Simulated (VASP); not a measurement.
**How U changes linear Rh chain, spacing 3.025 A**

Wanted: how far the results for linear Rh chain, spacing 3.025 A hang on the Hubbard correction.

Main program and level: VASP 6.6.1; LDA, spin-polarised from a ferromagnetic start; plane waves and PAW (Rh_pv), in the first sound run; inputs show where later runs differ.

Most raw output is cut from this account.

### Step 1. The structure

The cell holds 2 atoms: 2 Rh. Cell: a = 12.000 Å, b = 12.000 Å, c = 6.050 Å, α = 90.0°, β = 90.0°, γ = 90.0°. It derives from Rh (linear Rh chain, spacing 3.025 A), repeated 1×1×2. model lattice. Vacuum lies along a and b. The structure's axis is c.

Structure file:

```
Rh
1.0
    12.00000    0.00000    0.00000
     0.00000   12.00000    0.00000
     0.00000    0.00000    6.05000
Rh
2
Cartesian
  6.0000 6.0000 0.0000
  6.0000 6.0000 3.0250
```

### Step 2. Series over U, start order fm, U 0

U penalises partly filled orbitals; repeating the run over U shows how far moments and gap depend on it.

INCAR reads:

```
SYSTEM = Rh
PREC = Normal
ENCUT = 350
EDIFF = 1E-06
NELM = 150
ISMEAR = 1
SIGMA = 0.1
LREAL = .FALSE.
ALGO = Normal
GGA = CA
NBANDS = 24
ISPIN = 2
MAGMOM = 0.6 0.6
LASPH = .TRUE.
LMAXMIX = 4
LORBIT = 11
LWAVE = .FALSE.
LCHARG = .FALSE.
NCORE = 2
AMIX = 0.2
BMIX = 1E-04
AMIX_MAG = 0.8
BMIX_MAG = 1E-04
NEDOS = 1200
```

POSCAR reads:

```
Rh
1.0
   12.0000000000      0.0000000000      0.0000000000
    0.0000000000     12.0000000000      0.0000000000
    0.0000000000      0.0000000000      6.0500000000
Rh
2
Direct
    0.5000000000      0.5000000000      0.0000000000
    0.5000000000      0.5000000000      0.5000000000
```

KPOINTS reads:

```
Automatic mesh
0
Gamma
1 1 7
0 0 0
```

Potentials, in the order of the species: Rh_pv (LDA family, release 64).

On the command line:

```sh
$ mpirun -np 2 vasp_std
```

Elapsed: 23 s, on 2 MPI ranks of Intel Xeon 6975P-C (Granite Rapids), shared host; peak memory 0.42 GiB.

Numbers from this step:

- electronic cycles: 23
- electrons: 30
- free energy (TOTEN): -5.890 eV
- energy at zero smearing: -5.887 eV
- Fermi energy: -4.525 eV
- moment of the cell, from the last line of the log: 4.000 μB
- metallic: yes

Spin moment in the PAW sphere by atom:

```csv
atom,spin moment in the PAW sphere (μB)
Rh1,1.68
Rh2,1.68
```

Energy at zero smearing: -5.88734 eV.

### Step 3. Series over U, start order AFM, U 0

This step: LDA, spin-polarised from an antiferromagnetic start; plane waves and PAW (Rh_pv) (VASP 6.6.1).

INCAR: that of step 2 with these lines changed.

```diff
@@ -12,3 +12,3 @@
 ISPIN = 2
-MAGMOM = 0.6 0.6
+MAGMOM = 0.6 -0.6
 LASPH = .TRUE.
```

POSCAR is that of step 2.

KPOINTS is that of step 2.

On the command line:

```sh
$ mpirun -np 2 vasp_std
```

Elapsed: 41 s, on 2 MPI ranks; peak memory 0.44 GiB; 80 s of CPU time.

Numbers from this step:

- electronic cycles: 42
- free energy (TOTEN): -5.491 eV
- energy at zero smearing: -5.477 eV
- Fermi energy: -4.466 eV
- DOS at the Fermi level: 40.65 states/eV/cell

Spin moment in the PAW sphere by atom:

```csv
atom,spin moment in the PAW sphere (μB)
Rh1,1.04
Rh2,-1.04
```

The density of states has structure finer than the step of the table below, so its rows give means over 1 eV, whole bins alone (the curve runs from -12.0 to 7.90 eV). Peaks (eV: height): total up = total down -1.3: 5.91, -0.7: 15.2, -0.1: 17.3, 4.9: 6.62; Rh s up = Rh s down -0.5: 0.864, 0.0: 0.818, 0.6: 0.525, 1.4: 0.410; Rh p up = Rh p down 3.3: 0.364, 3.6: 0.347, 4.9: 0.334, 5.7: 0.390; Rh d up = Rh d down -1.3: 4.94, -0.7: 13.2, -0.1: 15.0.

Means over bins of 0.095 eV. The density of states by energy, zero at the Fermi level; means over each step; values in states/eV/cell:

```csv
energy (eV),total up = total down,Rh s up = Rh s down,Rh p up = Rh p down,Rh d up = Rh d down
-4,0,0,0,0
-3,0.00634,3.1e-4,1.0e-6,0.00190
-2,0.826,0.0631,0.00524,0.536
-1,5.00,0.0811,0.0135,4.08
0,5.27,0.212,0.0127,4.08
1,0.572,0.137,0.0290,0.0177
2,0.179,0.0264,0.0193,0.00436
3,1.20,0.0249,0.127,0.0148
4,1.25,4.0e-4,0.100,0.0480
5,1.77,0.0627,0.0512,0.0571
6,2.31,0.0633,0.0849,0.0657
7,7.6e-5,0,0,0
```

Energy at zero smearing: -5.47681 eV.

### Step 4. Series over U, start order fm, U 2

This step: LDA, DFT+U (Rh d 2 eV), spin-polarised from a ferromagnetic start; plane waves and PAW (Rh_pv) (VASP 6.6.1).

INCAR: that of step 3 with these lines changed.

```diff
@@ -12,3 +12,9 @@
 ISPIN = 2
-MAGMOM = 0.6 -0.6
+MAGMOM = 0.6 0.6
+LDAU = .TRUE.
+LDAUTYPE = 2
+LDAUL = 2
+LDAUU = 2
+LDAUJ = 0
+LDAUPRINT = 1
 LASPH = .TRUE.
```

POSCAR is that of step 3.

KPOINTS is that of step 3.

On the command line:

```sh
$ mpirun -np 2 vasp_std
```

Run time: 18 s. Hardware: 2 MPI ranks; peak memory 0.41 GiB.

Spin moment in the PAW sphere by atom:

```csv
atom,spin moment in the PAW sphere (μB)
Rh1,1.71
Rh2,1.71
```

A spacing of under 0.3 eV between levels on this mesh is not given as a gap, since the run was smeared as a metal.

Energy at zero smearing: -2.63527 eV.

### Step 5. Series over U, start order AFM, U 2

This step: LDA, DFT+U (Rh d 2 eV), spin-polarised from an antiferromagnetic start; plane waves and PAW (Rh_pv) (VASP 6.6.1).

INCAR: that of step 4 with these lines changed.

```diff
@@ -12,3 +12,3 @@
 ISPIN = 2
-MAGMOM = 0.6 0.6
+MAGMOM = 0.6 -0.6
 LDAU = .TRUE.
```

POSCAR is that of step 4.

KPOINTS is that of step 4.

On the command line:

```sh
$ mpirun -np 2 vasp_std
```

It took 28 s on 2 MPI ranks; peak memory 0.41 GiB.

A U on the itinerant d states of such a compound is hard to justify; it moves the bands at the Fermi level and favours large moments.

Spin moment in the PAW sphere by atom:

```csv
atom,spin moment in the PAW sphere (μB)
Rh1,1.40
Rh2,-1.40
```

Energy at zero smearing: -2.13062 eV.

### Step 6. Series over U, start order fm, U 4

This step: LDA, DFT+U (Rh d 4 eV), spin-polarised from a ferromagnetic start; plane waves and PAW (Rh_pv) (VASP 6.6.1).

INCAR: that of step 5 with these lines changed.

```diff
@@ -12,8 +12,8 @@
 ISPIN = 2
-MAGMOM = 0.6 -0.6
+MAGMOM = 0.6 0.6
 LDAU = .TRUE.
-LDAUTYPE = 2
+LDAUTYPE = 1
 LDAUL = 2
-LDAUU = 2
-LDAUJ = 0
+LDAUU = 4
+LDAUJ = 0.9
 LDAUPRINT = 1
```

POSCAR is that of step 5.

KPOINTS is that of step 5.

On the command line:

```sh
$ mpirun -np 2 vasp_std
```

It took 2.6 min on 2 MPI ranks; peak memory 0.45 GiB.

The electronic loop did not meet EDIFF within NELM cycles, so this run is left out of the comparison.

### Step 7. Series over U, start order AFM, U 4

This step: LDA, DFT+U (Rh d 4 eV), spin-polarised from an antiferromagnetic start; plane waves and PAW (Rh_pv) (VASP 6.6.1).

INCAR: that of step 6 with these lines changed.

```diff
@@ -12,3 +12,3 @@
 ISPIN = 2
-MAGMOM = 0.6 0.6
+MAGMOM = 0.6 -0.6
 LDAU = .TRUE.
```

POSCAR is that of step 6.

KPOINTS is that of step 6.

On the command line:

```sh
$ mpirun -np 2 vasp_std
```

Run time: 33 s. Hardware: 2 MPI ranks; peak memory 0.42 GiB; 64 s of CPU time.

Energy at zero smearing: -0.04910 eV.

### Step 8. Series over U, start order fm, U 6

This step: LDA, DFT+U (Rh d 6 eV), spin-polarised from a ferromagnetic start; plane waves and PAW (Rh_pv) (VASP 6.6.1).

INCAR: that of step 7 with these lines changed.

```diff
@@ -12,8 +12,8 @@
 ISPIN = 2
-MAGMOM = 0.6 -0.6
+MAGMOM = 0.6 0.6
 LDAU = .TRUE.
-LDAUTYPE = 1
+LDAUTYPE = 2
 LDAUL = 2
-LDAUU = 4
-LDAUJ = 0.9
+LDAUU = 6
+LDAUJ = 0
 LDAUPRINT = 1
```

POSCAR is that of step 7.

KPOINTS is that of step 7.

On the command line:

```sh
$ mpirun -np 2 vasp_std
```

Wall time 16 s (2 MPI ranks); peak memory 0.41 GiB; 30 s of CPU time.

The gap is read on the k-mesh alone, so it is an upper bound where the band edges lie off the mesh. Methfessel-Paxton smearing is not meant for a cell with a gap.

Energy at zero smearing: 2.22675 eV.

### Step 9. Series over U, start order AFM, U 6

This step: LDA, DFT+U (Rh d 6 eV), spin-polarised from an antiferromagnetic start; plane waves and PAW (Rh_pv) (VASP 6.6.1).

INCAR: that of step 8 with these lines changed.

```diff
@@ -12,3 +12,3 @@
 ISPIN = 2
-MAGMOM = 0.6 0.6
+MAGMOM = 0.6 -0.6
 LDAU = .TRUE.
```

POSCAR is that of step 8.

KPOINTS is that of step 8.

On the command line:

```sh
$ mpirun -np 2 vasp_std
```

It took 20 s on 2 MPI ranks; peak memory 0.42 GiB.

Spin moment in the PAW sphere by atom:

```csv
atom,spin moment in the PAW sphere (μB)
Rh1,2.18
Rh2,-2.18
```

Energy at zero smearing: 2.93607 eV.

### Step 10. Series over U, start order fm, U 8

This step: LDA, DFT+U (Rh d 8 eV), spin-polarised from a ferromagnetic start; plane waves and PAW (Rh_pv) (VASP 6.6.1).

INCAR: that of step 9 with these lines changed.

```diff
@@ -12,3 +12,3 @@
 ISPIN = 2
-MAGMOM = 0.6 -0.6
+MAGMOM = 0.6 0.6
 LDAU = .TRUE.
@@ -16,3 +16,3 @@
 LDAUL = 2
-LDAUU = 6
+LDAUU = 8
 LDAUJ = 0
```

POSCAR is that of step 9.

KPOINTS is that of step 9.

On the command line:

```sh
$ mpirun -np 2 vasp_std
```

The job ended after 76 s (2 MPI ranks; peak memory 0.45 GiB; 2.3 min of CPU time).

Energy at zero smearing: 4.26368 eV.

### Step 11. Series over U, start order AFM, U 8

This step: LDA, DFT+U (Rh d 8 eV), spin-polarised from an antiferromagnetic start; plane waves and PAW (Rh_pv) (VASP 6.6.1).

INCAR: that of step 10 with these lines changed.

```diff
@@ -12,3 +12,3 @@
 ISPIN = 2
-MAGMOM = 0.6 0.6
+MAGMOM = 0.6 -0.6
 LDAU = .TRUE.
```

POSCAR is that of step 10.

KPOINTS is that of step 10.

On the command line:

```sh
$ mpirun -np 2 vasp_std
```

The job ended after 36 s (2 MPI ranks; peak memory 0.42 GiB).

Spin moment in the PAW sphere by atom:

```csv
atom,spin moment in the PAW sphere (μB)
Rh1,2.27
Rh2,-2.27
```

Energy at zero smearing: 4.86008 eV.

### Step 12. Summary

This step: DFT+U series, LDA; plane waves and PAW (VASP 6.6.1).

Derived from the runs above.

Energies at different U are not comparable. U series, by row:

```csv
U (eV),J (eV),LDAUTYPE,start,energy (eV/atom),mean moment (μB),gap on the mesh (eV),pressure (GPa)
0,0,-,fm,-2.944,1.675,0,-0.8042
0,0,-,afm,-2.738,1.036,0,-0.7961
2,0,2,fm,-1.318,1.712,0.2057,-0.7097
2,0,2,afm,-1.065,1.399,0,-0.712
4,0.9,1,afm,-0.02455,1.536,0,-0.6236
6,0,2,fm,1.113,1.925,0.3093,-0.6103
6,0,2,afm,1.468,2.184,0,-0.4605
8,0,2,fm,2.132,2.164,0,-0.9057
8,0,2,afm,2.43,2.273,0,-0.4074
```

### Step 13. What came out

| Quantity | Value |
| --- | --- |
| U = 0 eV, J = 0 eV, fm start | mean size of the moments 1.68 μB |
| U = 0 eV, J = 0 eV, afm start | mean size of the moments 1.04 μB |
| U = 2 eV, J = 0 eV, fm start | mean size of the moments 1.71 μB |
| U = 2 eV, J = 0 eV, afm start | mean size of the moments 1.40 μB |
| U = 4 eV, J = 0.9 eV, afm start | mean size of the moments 1.54 μB |
| U = 6 eV, J = 0 eV, fm start | mean size of the moments 1.93 μB |
| U = 6 eV, J = 0 eV, afm start | mean size of the moments 2.18 μB |
| U = 8 eV, J = 0 eV, fm start | mean size of the moments 2.16 μB |
| U = 8 eV, J = 0 eV, afm start | mean size of the moments 2.27 μB |

In words: For the ferromagnetic start without J, from U = 0 to 8 eV the mean moment goes from 1.68 to 2.16 μB, the cell stays metallic. A jump between neighbouring rows can also mean that the runs ended in different spin or orbital states. U acts inside the PAW spheres, so the same number means something else in a code with other projectors.

[Lines on the potential files, build, host, timing and source positions are cut from VASP's logs without a mark.]

[Logs are printed without paths, hosts, clocks, repeated set-up lines and the standing remarks that a program may print on its own settings, such as how far it seeks lower states.]

[Hosts, paths, dates, database ids (printed as entryN), source tags and the programs' standing remarks are cut or masked in the printed files.]

[Runs that stopped without an error message from VASP are left out.]

[In band tables of VASP the shares of atoms and orbitals are scaled to a sum of 1 inside the atoms' spheres.]
